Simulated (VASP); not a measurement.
Data:

```
Sn
1.0
    0.00000     3.28498     3.28498
    3.28498     0.00000     3.28498
    3.28498     3.28498     0.00000
Sn
2
Direct
  0.99295   0.01405   0.98903
  0.25705   0.23595   0.26097
```

These are PBE GGA, VASP's PBE PAW potentials (set 64) (plane waves; VASP) values and carry that method's errors. Settings: 300 eV cut-off, 6×6×6 Γ-centred mesh, Fermi-Dirac smearing of 0.10 eV, potentials Sn_d.

At this cut-off the stress carries a Pulay error, which pulls relaxed volumes low.

Q: Give the force on each atom (eV/Å).

A: 
```
atom      Fx      Fy      Fz
----  ------  ------  ------
Sn1   -0.039   0.799  -0.280
Sn2    0.039  -0.799   0.280
```

Q: Give the stress tensor in GPa (positive for a compressed cell).

A: 
```
 1.68   0.86  -2.38
 0.86   1.44   0.24
-2.38   0.24   1.65
```
The pressure is its mean diagonal, 1.59 GPa.

The structure comes from a computed database's Sn entry; how it stands against other phases isn't given here. The cell was not relaxed at this level, atoms are displaced from their ideal sites.
